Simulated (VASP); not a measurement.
# Mo2WS6 (P-31m) in VASP: a series of runs

The runs below take Mo2WS6 through single point, with r2SCAN+rVV10, PBEsol.

Everything below comes from runs of VASP 6.6.1. Logs are shortened: lines on timing, memory, paths and dates and some standing lists are left out, and cuts for length are marked.

## (1) The cell of the first run

Symmetry: P-31m, No. 162, trigonal system. Conventional cell: a = 5.813 Å, b = 5.813 Å, c = 5.487 Å, α = 90.00°, β = 90.00°, γ = 120.00°. Mo (site symmetry 32) has 6 S at 2.40 Å within 3.2 Å. W (site symmetry -3m) has 6 S at 2.34 Å within 3.1 Å. S (site symmetry m) has 1 W at 2.34 Å and 2 Mo at 2.40 Å within 3.1 Å.

## (2) Single point, r2SCAN+rVV10

POSCAR reads:

```
Mo2WS6
1.0
    5.8125770473      0.0000000000      0.0000000000
   -2.9062885237      5.0338393844      0.0000000000
    0.0000000000      0.0000000000      5.4869183351
Mo W S
2 1 6
Direct
    0.6666666667      0.3333333333      0.5000000000
    0.3333333333      0.6666666667      0.5000000000
    0.0000000000      0.0000000000      0.0000000000
    0.0000000000      0.3302867986      0.2435374129
    0.6697132014      0.6697132014      0.2435374129
    0.0000000000      0.6697132014      0.7564625871
    0.6697132014      0.0000000000      0.7564625871
    0.3302867986      0.3302867986      0.7564625871
    0.3302867986      0.0000000000      0.2435374129
```

INCAR.step1 reads:

```
PREC = Accurate
ENCUT = 550
ISMEAR = -1
SIGMA = 0.03
LREAL = False
LASPH = True
NELM = 120
NBANDS = 49
GGA = PE
ALGO = Normal
EDIFF = 1E-5
LWAVE = True
LCHARG = False
GGA_COMPAT = False
```

INCAR.step2 reads:

```
PREC = Accurate
ENCUT = 550
EDIFF = 1E-6
ISMEAR = -1
SIGMA = 0.03
LREAL = False
LASPH = True
NELM = 120
ALGO = Normal
ISIF = 2
LWAVE = False
LCHARG = False
METAGGA = R2SCAN
LMIXTAU = True
LUSE_VDW = True
IVDW_NL = 2
BPARAM = 11.95
CPARAM = 0.0093
NBANDS = 49
ISTART = 1
GGA_COMPAT = False
```

KPOINTS reads:

```
Automatic mesh
0
Gamma
  6 6 6
```

Potentials or basis: VASP PAW PBE potentials, release 64 (Mo_sv, W_sv, S).

Started as:

```
$ cat potpaw_PBE.64/Mo_sv/POTCAR potpaw_PBE.64/W_sv/POTCAR potpaw_PBE.64/S/POTCAR > POTCAR
$ cp INCAR.step1 INCAR
$ mpirun -np 1 vasp_std > vasp.out
$ cp INCAR.step2 INCAR
$ mpirun -np 1 vasp_std > vasp.out
```

OUTCAR:

```text
PREC = Accurate
   ENCUT = 550
   EDIFF = 1E-6
   ISMEAR = -1
   LREAL = False
   LASPH = True
   NELM = 120
   ISIF = 2
   METAGGA = R2SCAN
   IVDW_NL = 2
   BPARAM = 11.95
   ISTART = 1

 ion  position               nearest neighbor table
   1  0.667  0.333  0.500-   4 2.40   7 2.40   9 2.40   6 2.40   8 2.40   5 2.40   2 3.36   2 3.36
                             2 3.36
   2  0.333  0.667  0.500-   6 2.40   9 2.40   7 2.40   4 2.40   5 2.40   8 2.40   1 3.36   1 3.36
                             1 3.36
   3  0.000  0.000  0.000-   5 2.34   8 2.34   7 2.34   9 2.34   6 2.34   4 2.34
   4  0.000  0.330  0.244-   3 2.34   1 2.40   2 2.40
   5  0.670  0.670  0.244-   3 2.34   2 2.40   1 2.40
   6  0.000  0.670  0.756-   3 2.34   2 2.40   1 2.40
   7  0.670  0.000  0.756-   3 2.34   1 2.40   2 2.40
   8  0.330  0.330  0.756-   3 2.34   1 2.40   2 2.40
   9  0.330  0.000  0.244-   3 2.34   2 2.40   1 2.40

  LATTYP: Found a hexagonal cell.
 ALAT       =     5.8125770473
 C/A-ratio  =     0.9439734373

  Lattice vectors:

 A1 = (   5.8125770473,   0.0000000000,   0.0000000000)
 A2 = (  -2.9062885237,   5.0338393844,   0.0000000000)
 A3 = (   0.0000000000,   0.0000000000,   5.4869183351)

Analysis of symmetry for initial positions (statically):
=====================================================================
 Subroutine PRICEL returns:
 Original cell was already a primitive cell.

 Routine SETGRP: Setting up the symmetry group for a
 hexagonal supercell.

 Subroutine GETGRP returns: Found 12 space group operations
 (whereof 12 operations were pure point group operations)
 out of a pool of 24 trial point group operations.

The static configuration has the point symmetry D_3d.

Analysis of symmetry for dynamics (positions and initial velocities):
=====================================================================
 Subroutine PRICEL returns:
 Original cell was already a primitive cell.

 Routine SETGRP: Setting up the symmetry group for a
 hexagonal supercell.

 Subroutine GETGRP returns: Found 12 space group operations
 (whereof 12 operations were pure point group operations)
 out of a pool of 24 trial point group operations.

The dynamic configuration has the point symmetry D_3d.

 Subroutine INISYM returns: Found 12 space group operations
 (whereof 12 operations are pure point group operations),
 and found     1 'primitive' translations

----------------------------------------------------------------------------------------

                                     Primitive cell

  volume of cell :     160.5449

  direct lattice vectors                    reciprocal lattice vectors
     5.812577047  0.000000000  0.000000000     0.172040730  0.099327762  0.000000000
    -2.906288524  5.033839384  0.000000000     0.000000000  0.198655524  0.000000000
     0.000000000  0.000000000  5.486918335     0.000000000  0.000000000  0.182251665

  length of vectors
     5.812577047  5.812577047  5.486918335     0.198655524  0.198655524  0.182251665

  position of ions in fractional coordinates (direct lattice)
     0.666666667  0.333333333  0.500000000
     0.333333333  0.666666667  0.500000000
     0.000000000  0.000000000  0.000000000
     0.000000000  0.330286799  0.243537413
     0.669713201  0.669713201  0.243537413
     0.000000000  0.669713201  0.756462587
     0.669713201  0.000000000  0.756462587
     0.330286799  0.330286799  0.756462587
     0.330286799  0.000000000  0.243537413

  ion indices of the primitive-cell ions
   primitive index   ion index
                 1           1
                 2           2
                 3           3
                 4           4
                 5           5
                 6           6
                 7           7
                 8           8
                 9           9

----------------------------------------------------------------------------------------

 KPOINTS: Automatic mesh

Automatic generation of k-mesh.
 Grid dimensions read from file:
 generate k-points for:    6    6    6

 Generating k-lattice:

  Cartesian coordinates                     Fractional coordinates (reciprocal lattice)
     0.028673455  0.016554627  0.000000000     0.166666667 -0.000000000  0.000000000
     0.000000000  0.033109254  0.000000000     0.000000000  0.166666667  0.000000000
     0.000000000  0.000000000  0.030375277     0.000000000  0.000000000  0.166666667

  Length of vectors
     0.033109254  0.033109254  0.030375277

  Shift w.r.t. Gamma in fractional coordinates (k-lattice)
     0.000000000  0.000000000  0.000000000

 Subroutine IBZKPT returns following result:
 ===========================================

 Found     34 irreducible k-points:

 Following reciprocal coordinates:
            Coordinates               Weight
  0.000000  0.000000  0.000000      1.000000
  0.166667  0.000000  0.000000      6.000000
  0.333333  0.000000  0.000000      6.000000
  0.500000  0.000000  0.000000      3.000000
  0.166667  0.166667  0.000000      6.000000
  0.333333  0.166667  0.000000     12.000000
[... 16 lines left out ...]
 -0.166667  0.333333  0.333333      6.000000
  0.333333  0.166667  0.333333     12.000000
 [... further k-points ...]
   k-points           NKPTS =     34   k-points in BZ     NKDIM =     34   number of bands    NBANDS=     49
   number of dos      NEDOS =    301   number of ions     NIONS =      9
   total plane-waves  NPLWV =  96768
   dimension x,y,z NGX =    48 NGY =   48 NGZ =   42
   dimension x,y,z NGXF=    96 NGYF=   96 NGZF=   84
   ions per type =               2   1   6
   NGX,Y,Z   is equivalent  to a cutoff of  13.73, 13.73, 12.73 a.u.
   NGXF,Y,Z  is equivalent  to a cutoff of  27.46, 27.46, 25.45 a.u.
 SYSTEM =  unknown system
   PREC   = accura    normal or accurate (medium, high low for compatibility)
   ISTART =      1    job   : 0-new  1-cont  2-samecut
   ICHARG =      0    charge: 1-file 2-atom 10-const
   ISPIN  =      1    spin polarized calculation?
   LNONCOLLINEAR =      F non collinear calculations
   LSORBIT =      F    spin-orbit coupling
   LASPH  =      T    aspherical Exc in radial PAW
   ENCUT  =  550.0 eV  40.42 Ry    6.36 a.u.  11.11 11.11 10.49*2*pi/ulx,y,z
   NELM   =    120;   NELMIN=  2; NELMDL=  0     # of ELM steps
   EDIFF  = 0.1E-05   stopping-criterion for ELM
   LREAL  =      F    real-space projection
   EDIFFG = 0.1E-04   stopping-criterion for IOM
   NSW    =      0    number of steps for IOM
   IBRION =     -1    ionic relax: 0-MD 1-quasi-New 2-CG
   NFREE  =      0    steps in history (QN), initial steepest desc. (CG)
   ISIF   =      2    stress and relaxation
   ISYM   =      2    0-nonsym 1-usesym 2-fastsym
   POTIM  = 0.5000    time-step for ionic-motion
   TEBEG  =    0.0;   TEEND  =   0.0 temperature during run
   PSTRESS=    0.0 pullay stress
   NELECT =      78.0000    total number of electrons
   NUPDOWN=      -1.0000    fix difference up-down
   EMIN   =  10.00;   EMAX   =-10.00  energy-range for DOS
   EFERMI =   0.00;   METHOD = LEGACY
   ISMEAR =    -1;   SIGMA  =   0.03  broadening in eV -4-tet -1-fermi 0-gaus
   EFERMI_NEDOS =   21; number of points for ismear=-14 and -15
   IALGO  =     38    algorithm
   IMIX   =      4    mixing-type and parameters
     AMIX     =   0.40;   BMIX     =  1.00
     AMIX_MAG =   1.60;   BMIX_MAG =  1.00
  volume/ion in A,a.u.               =      17.84       120.38
  Fermi-wavevector in a.u.,A,eV,Ry     =   1.286987  2.432053 22.535815  1.656336
  Thomas-Fermi vector in A             =   2.419028
   LORBIT       =      0    0 simple, 1 ext, 2 COOP (PROOUT), +10 PAW based schemes
   METAGGA = R2SCAN    functional components
   LHFCALC =     F    Hartree Fock is set to
   AEXX    =    0.0000 exact exchange contribution
   IVDW_NL    =     2    kernel type
   BPARAM     =11.9500
   IVDW    =     0    specifies the selected vdW correction
   LEPSILON=     F    determine dielectric tensor
   LRPA    =     F    only Hartree local field effects (RPA)
 non-spin polarized calculation
  energy-cutoff  :      550.00
  volume of cell :      160.54
 maximum number of plane-waves:      4746
 NGX is ok and might be reduce to    48
   NGX = 23   NGY = 23   NGZ = 21

 number of electron      77.9999992 magnetization

 Free energy of the ion-electron system (eV)
  ---------------------------------------------------
  ext. energy  EPLUGINS =         0.00000000
  ---------------------------------------------------
  free energy    TOTEN  =      -155.45124641 eV

  energy without entropy =     -155.43293500  energy(sigma->0) =     -155.44209070

 E-fermi :   7.3433     XC(G=0): -11.6781

 val. band max:        7.3398944458   @ k =   0.1667   0.0000   0.3333
 cond. band min:       7.3446035836   @ k =   0.1667   0.0000   0.5000
 fundamental gap:      0.0047091378
 Fermi energy:         7.3433230392

 k-point     1 :       0.0000    0.0000    0.0000
  band No.  band energies     occupation
      1     -69.0120      2.00000
      2     -56.0980      2.00000
      3     -56.0821      2.00000
      4     -32.6736      2.00000
      5     -32.6372      2.00000
      6     -32.6372      2.00000
[... 41 lines left out ...]
     48      10.9578      0.00000
     49      10.9578      0.00000

 k-point     2 :       0.1667    0.0000    0.0000
  band No.  band energies     occupation
      1     -69.0120      2.00000
      2     -56.0971      2.00000
      3     -56.0831      2.00000
      4     -32.6736      2.00000
      5     -32.6373      2.00000
      6     -32.6372      2.00000
[... 41 lines left out ...]
     48      10.7603      0.00000
     49      11.1246      0.00000

 k-point     3 :       0.3333    0.0000    0.0000
  band No.  band energies     occupation
      1     -69.0120      2.00000
      2     -56.0947      2.00000
      3     -56.0855      2.00000
      4     -32.6736      2.00000
      5     -32.6373      2.00000
      6     -32.6373      2.00000
[... 1081 lines left out ...]
     48      11.4048      0.00000
     49      11.4219      0.00000

 k-point    24 :       0.3333    0.1667    0.3333
  band No.  band energies     occupation
      1     -69.0120      2.00000
      2     -56.0927      2.00000
      3     -56.0874      2.00000
      4     -32.6737      2.00000
      5     -32.6373      2.00000
      6     -32.6373      2.00000
[... 41 lines left out ...]
     48      11.0117      0.00000
     49      11.2098      0.00000

 [... further k-points ...]

------------------------ aborting loop because EDIFF is reached ----------------------------------------

  FORCE on cell =-STRESS in cart. coord.  units (eV):
  Direction    XX          YY          ZZ          XY          YZ          ZX
  --------------------------------------------------------------------------------------
  -------------------------------------------------------------------------------------
  Total        0.3172673      0.3172673      0.3237901     -0.0000000      0.0000000      0.0000000
  in kB        3.1662067      3.1662067      3.2313023     -0.0000000      0.0000000      0.0000000
  external PRESSURE =       3.1879053 kB  Pullay stress =       0.0000000 kB

 VOLUME and BASIS-vectors are now :
 -----------------------------------------------------------------------------
  energy-cutoff  :      550.00
  volume of cell :      160.54
      direct lattice vectors                 reciprocal lattice vectors
     5.812577047  0.000000000  0.000000000     0.172040730  0.099327762  0.000000000
    -2.906288524  5.033839384  0.000000000     0.000000000  0.198655524  0.000000000
     0.000000000  0.000000000  5.486918335     0.000000000  0.000000000  0.182251665

 POSITION                                       TOTAL-FORCE (eV/Angst)
 -----------------------------------------------------------------------------------
      2.90629      1.67795      2.74346        -0.000000      0.000000     -0.000000
     -0.00000      3.35589      2.74346        -0.000000     -0.000000     -0.000000
      0.00000      0.00000      0.00000         0.000000      0.000000     -0.000000
     -0.95991      1.66261      1.33627        -0.000518      0.000897     -0.008670
      1.94638      3.37123      1.33627        -0.000518     -0.000897     -0.008670
     -1.94638      3.37123      4.15065         0.000518     -0.000897      0.008670
      3.89276      0.00000      4.15065        -0.001036      0.000000      0.008670
      0.95991      1.66261      4.15065         0.000518      0.000897      0.008670
      1.91982      0.00000      1.33627         0.001036     -0.000000     -0.008670
 -----------------------------------------------------------------------------------
    total drift:                               -0.000000     -0.000000     -0.000000

  FREE ENERGIE OF THE ION-ELECTRON SYSTEM (eV)
  ---------------------------------------------------
  free  energy   TOTEN  =      -155.4512464057 eV

  energy  without entropy=     -155.4329349979  energy(sigma->0) =     -155.44209070
```

It took 20 min on 1 thread of Intel Xeon 8259CL, shared host; peak memory 0.84 GiB.

Results:

| Item | Value |
| --- | --- |
| Free energy | -155.4512 eV |
| Pressure | 0.3 GPa |
| Largest force | 0.009 eV/Å |
| Band gap on the k mesh | zero (bands 39 and 40 overlap by 0.64 eV) |

Forces in eV/Å, atoms in the order of the input:
```
Mo   0.000  0.000  0.000
Mo   0.000  0.000  0.000
W    0.000  0.000  0.000
S   -0.001  0.001 -0.009
S   -0.001 -0.001 -0.009
S    0.001 -0.001  0.009
S   -0.001  0.000  0.009
S    0.001  0.001  0.009
S    0.001  0.000 -0.009
```

Caveat: the PAW data sets were made with another functional, which shifts forces and pressure a little; spin-orbit coupling is left out, which moves the levels of the heavy elements.

## (3) Single point, PBEsol

This run uses another cell than the first one, of 17.53 Å³/atom.

INCAR reads:

```
SYSTEM = Mo2WS6
  ALGO = Normal
  EDIFF = 1E-6
  ENCUT = 500
  GGA = PS
  GGA_COMPAT = .FALSE.
  ISIF = 2
  ISMEAR = -1
  LASPH = .TRUE.
  LCHARG = .FALSE.
  LREAL = .FALSE.
  LWAVE = .FALSE.
  NBANDS = 49
  NELM = 120
  PREC = Accurate
  SIGMA = 0.03
```

KPOINTS reads:

```
k-points
0
G
  6 6 4
  0 0 0
```

POSCAR reads:

```
Mo2WS6
1.0
    5.7656566366      0.0000000000      0.0000000000
   -2.8828283183      4.9932051168      0.0000000000
    0.0000000000      0.0000000000      5.4813429416
Mo W S
2 1 6
Direct
    0.6666666667      0.3333333333      0.5000000000
    0.3333333333      0.6666666667      0.5000000000
    0.0000000000      0.0000000000      0.0000000000
    0.0000000000      0.3309647986      0.2430055681
    0.6690352014      0.6690352014      0.2430055681
    0.0000000000      0.6690352014      0.7569944319
    0.6690352014      0.0000000000      0.7569944319
    0.3309647986      0.3309647986      0.7569944319
    0.3309647986      0.0000000000      0.2430055681
```

Potentials or basis: VASP PAW PBE potentials, release 64 (Mo_sv, W_sv, S).

Started as:

```
$ cat potpaw_PBE.64/Mo_sv/POTCAR potpaw_PBE.64/W_sv/POTCAR potpaw_PBE.64/S/POTCAR > POTCAR
$ mpirun -np 1 vasp_std > vasp.out
```

Wall time 5.3 min (1 thread of Oxide Virtual Turin-like, shared host); peak memory 0.3 GiB.

It converged, with:

```yaml
Free_energy: -68.8068 eV
Pressure: 0.1 GPa
Largest_force: 0.008 eV/Å
Band_gap_on_the_k_mesh: zero (bands 39 and 40 overlap by 0.53 eV)
```

Forces on the atoms (eV/Å):
```
Mo   0.000  0.000  0.000
Mo   0.000  0.000  0.000
W    0.000  0.000  0.000
S   -0.004  0.007  0.000
S   -0.004 -0.007  0.000
S    0.004 -0.007  0.000
S   -0.008  0.000  0.000
S    0.004  0.007  0.000
S    0.008  0.000  0.000
```

Levels at points of the mesh, in eV from the Fermi level:
```csv
k point,band 36,band 37,band 38,band 39,band 40,band 41,band 42,band 43
"(0.00, 0.00, 0.00)",-1.05,-0.64,-0.59,-0.59,-0.18,-0.18,0.43,1.41
"(0.50, 0.00, 0.00)",-1.72,-1.38,-0.55,-0.54,0.87,0.88,1.18,1.19
"(0.00, 0.00, 0.50)",-1.33,-0.76,-0.76,0.12,0.12,0.46,0.57,0.94
"(0.50, 0.00, 0.50)",-1.52,-1.05,-0.61,-0.58,0.07,0.16,0.65,1.15
```

Caveat: the PAW data sets were made with another functional, which shifts forces and pressure a little; spin-orbit coupling is left out, which moves the levels of the heavy elements.

## (4) Single point, r2SCAN+rVV10

POSCAR reads:

```
Mo2WS6
1.0
    5.8125770473      0.0000000000      0.0000000000
   -2.9062885237      5.0338393844      0.0000000000
    0.0000000000      0.0000000000      5.4869183351
Mo W S
2 1 6
Direct
    0.6666666667      0.3333333333      0.5000000000
    0.3333333333      0.6666666667      0.5000000000
    0.0000000000      0.0000000000      0.0000000000
    0.0000000000      0.3302867986      0.2435374129
    0.6697132014      0.6697132014      0.2435374129
    0.0000000000      0.6697132014      0.7564625871
    0.6697132014      0.0000000000      0.7564625871
    0.3302867986      0.3302867986      0.7564625871
    0.3302867986      0.0000000000      0.2435374129
```

INCAR.step1 reads:

```
SYSTEM = Mo2WS6
PREC = Accurate
ENCUT = 550
ISMEAR = -1
SIGMA = 0.03
LREAL = .False.
LASPH = .True.
NELM = 120
NBANDS = 49
GGA = PE
ALGO = Normal
EDIFF = 1E-5
LWAVE = .True.
LCHARG = .False.
GGA_COMPAT = .False.
```

INCAR.step2 reads:

```
SYSTEM = Mo2WS6
PREC = Accurate
ENCUT = 550
EDIFF = 1E-6
ISMEAR = -1
SIGMA = 0.03
LREAL = .False.
LASPH = .True.
NELM = 120
ALGO = Normal
ISIF = 2
LWAVE = .False.
LCHARG = .False.
METAGGA = R2SCAN
LMIXTAU = .True.
LUSE_VDW = .True.
IVDW_NL = 2
BPARAM = 11.95
CPARAM = 0.0093
NBANDS = 49
ISTART = 1
GGA_COMPAT = .False.
```

KPOINTS reads:

```
Automatic mesh
0
Gamma
  6 6 4
  0 0 0
```

Started as:

```
$ cat potpaw_PBE.64/Mo_sv/POTCAR potpaw_PBE.64/W_sv/POTCAR potpaw_PBE.64/S/POTCAR > POTCAR
$ cp INCAR.step1 INCAR
$ mpirun -np 1 vasp_std > vasp.out
$ cp INCAR.step2 INCAR
$ mpirun -np 1 vasp_std > vasp.out
```

Wall time 22 min (1 thread of Oxide Virtual Turin-like, shared host); peak memory 0.75 GiB.

It converged, with:

* Free energy: -155.4674 eV
* Pressure: 0.3 GPa
* Largest force: 0.010 eV/Å
* Band gap on the k mesh: zero (bands 39 and 40 overlap by 0.56 eV)

Forces on the atoms (eV/Å):
```
Mo   0.000  0.000  0.000
Mo   0.000  0.000  0.000
W    0.000  0.000  0.000
S   -0.004  0.007 -0.006
S   -0.004 -0.007 -0.006
S    0.004 -0.007  0.006
S   -0.008  0.000  0.006
S    0.004  0.007  0.006
S    0.008  0.000 -0.006
```

Levels at points of the mesh, in eV from the Fermi level:
```csv
k point,band 37,band 38,band 39,band 40,band 41,band 42
"(0.00, 0.00, 0.00)",-0.76,-0.76,-0.74,-0.17,-0.17,0.45
"(0.50, 0.00, 0.00)",-1.33,-0.51,-0.50,0.82,0.94,1.20
"(0.00, 0.00, 0.50)",-0.74,-0.74,0.08,0.08,0.48,0.64
"(0.50, 0.00, 0.50)",-1.04,-0.60,-0.59,0.10,0.18,0.69
```

Caveat: the PAW data sets were made with another functional, which shifts forces and pressure a little; spin-orbit coupling is left out, which moves the levels of the heavy elements.

## (5) Overview

| level | cell | k mesh | cutoff (eV) | gap on the mesh (eV) | pressure (GPa) | largest force (eV/Å) |
| --- | --- | --- | --- | --- | --- | --- |
| r2SCAN+rVV10 | a = 5.813, b = 5.813, c = 5.487 Å, angles 90.0, 90.0, 120.0°, 9 atoms, atomic positions A | 6 × 6 × 6 | 550 | none | 0.3 | 0.01 |
| PBEsol | a = 5.766, b = 5.766, c = 5.481 Å, angles 90.0, 90.0, 120.0°, 9 atoms, atomic positions B | 6 × 6 × 4 | 500 | none | 0.1 | 0.01 |
| r2SCAN+rVV10 | a = 5.813, b = 5.813, c = 5.487 Å, angles 90.0, 90.0, 120.0°, 9 atoms, atomic positions A | 6 × 6 × 4 | 550 | none | 0.3 | 0.01 |

Alike in all rows: task single point; potentials or basis VASP PAW PBE potentials, release 64 (Mo_sv, W_sv, S); no spin polarisation; smearing fermi-dirac 0.03 eV.

Caveats: the PAW data sets were made with another functional, which shifts forces and pressure a little; spin-orbit coupling is left out, which moves the levels of the heavy elements.

Absolute energies hang on the potentials; compare differences alone.

The gap in the log of VASP goes by the Fermi energy; the results here count the filled bands.